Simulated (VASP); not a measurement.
# PdS2 (Fm-3m) in VASP: further runs

The runs below take PdS2 through single point, with PBE, PBE+D4.

All numbers are computed with VASP 6.6.1; they aren't measurements. Logs are shortened: lines on timing, memory, paths and dates and some standing lists are left out, and cuts for length are marked.

## 1. The cell of the first run

The structure is cubic, space group Fm-3m (No. 225). The conventional cell has a = 5.956 Å, b = 5.956 Å, c = 5.956 Å, α = 90.00°, β = 90.00°, γ = 90.00°. Pd (site symmetry m-3m) has 8 S at 2.58 Å within 3.4 Å. S (site symmetry -43m) has 4 Pd at 2.58 Å and 6 S at 2.98 Å within 3.4 Å.

## 2. Single point, PBE

Input file INCAR:

```
SYSTEM = PdS2
ALGO = Normal
EDIFF = 1E-6
ENCUT = 500
GGA = PE
GGA_COMPAT = .False.
ISIF = 2
ISMEAR = -1
LASPH = .True.
LCHARG = .True.
LELF = .True.
LREAL = .False.
LVHAR = .True.
LWAVE = .False.
NBANDS = 18
NELM = 120
PREC = Accurate
SIGMA = 0.02
```

Input file KPOINTS:

```
k-points
0
Gamma
  6 6 6
  0 0 0
```

Input file POSCAR:

```
PdS2
1.0
    0.0000000000      2.9779925134      2.9779925134
    2.9779925134      0.0000000000      2.9779925134
    2.9779925134      2.9779925134      0.0000000000
Pd S
1 2
Direct
    0.0000000000      0.0000000000      0.0000000000
    0.2500000000      0.2500000000      0.2500000000
    0.7500000000      0.7500000000      0.7500000000
```

Potentials or basis: VASP PAW PBE potentials, release 64 (Pd, S).

Started as:

```console
cat potpaw_PBE.64/Pd/POTCAR potpaw_PBE.64/S/POTCAR > POTCAR
mpirun -np 1 vasp_std > vasp.out
```

OUTCAR:

```text
SYSTEM = PdS2
   EDIFF = 1E-6
   ENCUT = 500
   GGA = PE
   ISIF = 2
   ISMEAR = -1
   LASPH = .True.
   LREAL = .False.
   NELM = 120
   PREC = Accurate

 ion  position               nearest neighbor table
   1  0.000  0.000  0.000-   3 2.58   3 2.58   3 2.58   2 2.58   2 2.58   2 2.58   3 2.58   2 2.58

   2  0.250  0.250  0.250-   1 2.58   1 2.58   1 2.58   1 2.58
   3  0.750  0.750  0.750-   1 2.58   1 2.58   1 2.58   1 2.58

  LATTYP: Found a face centered cubic cell.
 ALAT       =     5.9559850268

  Lattice vectors:

 A1 = (   0.0000000000,   2.9779925134,   2.9779925134)
 A2 = (   2.9779925134,   0.0000000000,   2.9779925134)
 A3 = (   2.9779925134,   2.9779925134,   0.0000000000)

Analysis of symmetry for initial positions (statically):
=====================================================================
 Subroutine PRICEL returns:
 Original cell was already a primitive cell.

 Routine SETGRP: Setting up the symmetry group for a
 face centered cubic supercell.

 Subroutine GETGRP returns: Found 48 space group operations
 (whereof 48 operations were pure point group operations)
 out of a pool of 48 trial point group operations.

The static configuration has the point symmetry O_h .

Analysis of symmetry for dynamics (positions and initial velocities):
=====================================================================
 Subroutine PRICEL returns:
 Original cell was already a primitive cell.

 Routine SETGRP: Setting up the symmetry group for a
 face centered cubic supercell.

 Subroutine GETGRP returns: Found 48 space group operations
 (whereof 48 operations were pure point group operations)
 out of a pool of 48 trial point group operations.

The dynamic configuration has the point symmetry O_h .

 Subroutine INISYM returns: Found 48 space group operations
 (whereof 48 operations are pure point group operations),
 and found     1 'primitive' translations

----------------------------------------------------------------------------------------

                                     Primitive cell

  volume of cell :      52.8203

  direct lattice vectors                    reciprocal lattice vectors
     0.000000000  2.977992513  2.977992513    -0.167898340  0.167898340  0.167898340
     2.977992513  0.000000000  2.977992513     0.167898340 -0.167898340  0.167898340
     2.977992513  2.977992513  0.000000000     0.167898340  0.167898340 -0.167898340

[... 73 lines left out ...]
   LASPH  =      T    aspherical Exc in radial PAW
   ENCUT  =  500.0 eV  36.75 Ry    6.06 a.u.   7.68  7.68  7.68*2*pi/ulx,y,z
   NELM   =    120;   NELMIN=  2; NELMDL= -5     # of ELM steps
   EDIFF  = 0.1E-05   stopping-criterion for ELM
   LREAL  =      F    real-space projection
   EDIFFG = 0.1E-04   stopping-criterion for IOM
   NSW    =      0    number of steps for IOM
   IBRION =     -1    ionic relax: 0-MD 1-quasi-New 2-CG
   NFREE  =      0    steps in history (QN), initial steepest desc. (CG)
   ISIF   =      2    stress and relaxation
   ISYM   =      2    0-nonsym 1-usesym 2-fastsym
   POTIM  = 0.5000    time-step for ionic-motion
   TEBEG  =    0.0;   TEEND  =   0.0 temperature during run
   PSTRESS=    0.0 pullay stress
   NELECT =      22.0000    total number of electrons
   NUPDOWN=      -1.0000    fix difference up-down
   EMIN   =  10.00;   EMAX   =-10.00  energy-range for DOS
   EFERMI =   0.00;   METHOD = LEGACY
   ISMEAR =    -1;   SIGMA  =   0.02  broadening in eV -4-tet -1-fermi 0-gaus
   EFERMI_NEDOS =   21; number of points for ismear=-14 and -15
   IALGO  =     38    algorithm
   IMIX   =      4    mixing-type and parameters
     AMIX     =   0.40;   BMIX     =  1.00
     AMIX_MAG =   1.60;   BMIX_MAG =  1.00
  volume/ion in A,a.u.               =      17.61       118.82
  Fermi-wavevector in a.u.,A,eV,Ry     =   1.222594  2.310367 20.337106  1.494735
  Thomas-Fermi vector in A             =   2.357735
   LORBIT       =      0    0 simple, 1 ext, 2 COOP (PROOUT), +10 PAW based schemes
   GGA     = PE    functional components
   LHFCALC =     F    Hartree Fock is set to
   AEXX    =    0.0000 exact exchange contribution
   IVDW    =     0    specifies the selected vdW correction
   LEPSILON=     F    determine dielectric tensor
   LRPA    =     F    only Hartree local field effects (RPA)
 non-spin polarized calculation
  energy-cutoff  :      500.00
  volume of cell :       52.82
 maximum number of plane-waves:      1363
   NGX = 15   NGY = 15   NGZ = 15

 number of electron      21.9999998 magnetization

 Free energy of the ion-electron system (eV)
  ---------------------------------------------------
  ext. energy  EPLUGINS =         0.00000000
  ---------------------------------------------------
  free energy    TOTEN  =       -12.75987592 eV

  energy without entropy =      -12.75091978  energy(sigma->0) =      -12.75539785

 E-fermi :   7.4011     XC(G=0): -10.8701

 val. band max:        7.3872489546   @ k =  -0.1667   0.1667   0.0000
 cond. band min:       7.4047058846   @ k =   0.5000   0.3333   0.0000
 fundamental gap:      0.0174569301
 Fermi energy:         7.4010936096

 k-point     1 :       0.0000    0.0000    0.0000
  band No.  band energies     occupation
      1      -8.1724      2.00000
      2      -3.9413      2.00000
      3       0.8868      2.00000
      4       0.8868      2.00000
      5       0.8868      2.00000
      6       3.7462      2.00000
[... 313 lines left out ...]
      5       2.3647      2.00000
      6       2.8967      2.00000
[... 10 lines left out ...]
     17      16.7111      0.00000
     18      17.4376      0.00000

------------------------ aborting loop because EDIFF is reached ----------------------------------------

  FORCE on cell =-STRESS in cart. coord.  units (eV):
  Direction    XX          YY          ZZ          XY          YZ          ZX
  --------------------------------------------------------------------------------------
  -------------------------------------------------------------------------------------
  Total        0.2020221      0.2020221      0.2020221      0.0000000      0.0000000      0.0000000
  in kB        6.1278582      6.1278582      6.1278582      0.0000000      0.0000000      0.0000000
  external PRESSURE =       6.1278582 kB  Pullay stress =       0.0000000 kB

 VOLUME and BASIS-vectors are now :
 -----------------------------------------------------------------------------
  energy-cutoff  :      500.00
  volume of cell :       52.82
      direct lattice vectors                 reciprocal lattice vectors
     0.000000000  2.977992513  2.977992513    -0.167898340  0.167898340  0.167898340
     2.977992513  0.000000000  2.977992513     0.167898340 -0.167898340  0.167898340
     2.977992513  2.977992513  0.000000000     0.167898340  0.167898340 -0.167898340

 POSITION                                       TOTAL-FORCE (eV/Angst)
 -----------------------------------------------------------------------------------
      0.00000      0.00000      0.00000        -0.000000     -0.000000     -0.000000
      1.48900      1.48900      1.48900         0.000000      0.000000      0.000000
      4.46699      4.46699      4.46699        -0.000000     -0.000000     -0.000000
 -----------------------------------------------------------------------------------
    total drift:                                0.000000     -0.000000      0.000000

  FREE ENERGIE OF THE ION-ELECTRON SYSTEM (eV)
  ---------------------------------------------------
  free  energy   TOTEN  =       -12.7598759178 eV

  energy  without entropy=      -12.7509197790  energy(sigma->0) =      -12.75539785
```

stdout:

```text
POSCAR found type information on POSCAR PdS
 POSCAR found :  2 types and       3 ions
 scaLAPACK will be used
 LDA part: xc-table for (Slater+PW92), standard interpolation
 POSCAR, INCAR and KPOINTS ok, starting setup
 FFT: planning ... GRIDC
 FFT: planning ... GRID_SOFT
 FFT: planning ... GRID
 WAVECAR not read
 entering main loop
```

Wall time 22 s (1 thread of Intel Xeon 8481C, shared host); peak memory 0.17 GiB.

Results:

- Free energy: -12.7599 eV
- Pressure: 0.6 GPa
- Band gap on the k mesh: zero (bands 11 and 12 overlap by 0.48 eV)

Levels at points of the mesh, in eV from the Fermi level:
| k point | band 9 | band 10 | band 11 | band 12 | band 13 | band 14 |
| --- | --- | --- | --- | --- | --- | --- |
| (0.00, 0.00, 0.00) | -1.10 | -1.10 | -0.03 | -0.03 | -0.03 | 4.20 |
| (0.50, 0.00, 0.00) | -3.47 | -3.38 | -2.14 | 0.10 | 0.10 | 6.58 |
| (0.50, 0.50, 0.00) | -3.26 | -2.46 | 0.44 | 1.16 | 1.16 | 3.09 |

Caveat: the structure was generated, so it needn't be the stable form of PdS2.

## 3. Single point, PBE+D4

INCAR, as its differences from that of step 2:

```diff
@@ -8,7 +8,6 @@
 ISMEAR = -1
+IVDW = 13
 LASPH = .True.
-LCHARG = .True.
-LELF = .True.
+LCHARG = .False.
 LREAL = .False.
-LVHAR = .True.
 LWAVE = .False.
```

KPOINTS is that of step 2.

POSCAR is that of step 2.

Potentials or basis: VASP PAW PBE potentials, release 64 (Pd, S).

Started as:

```console
cat potpaw_PBE.64/Pd/POTCAR potpaw_PBE.64/S/POTCAR > POTCAR
mpirun -np 1 vasp_std > vasp.out
```

It took 23 s on 1 thread of Intel Xeon 8481C, shared host; peak memory 0.18 GiB.

The run converged. Its results:

| Property | Result |
| --- | --- |
| Free energy | -13.9429 eV |
| Pressure | -3.0 GPa |
| Band gap on the k mesh | zero (bands 11 and 12 overlap by 0.48 eV) |
| Dispersion energy per atom | -0.394 eV |

Levels at points of the mesh, in eV from the Fermi level:
```tsv
k point	band 7	band 8	band 9	band 10	band 11	band 12	band 13	band 14	band 15	band 16
(0.00, 0.00, 0.00)	-3.65	-1.10	-1.10	-1.10	-0.03	-0.03	-0.03	4.20	4.20	4.20
(0.50, 0.00, 0.00)	-3.52	-3.47	-3.47	-3.38	-2.14	0.10	0.10	6.58	6.93	8.28
(0.50, 0.50, 0.00)	-4.38	-3.31	-3.26	-2.46	0.44	1.16	1.16	3.09	7.46	7.80
```

Caveat: the structure was generated, so it needn't be the stable form of PdS2.
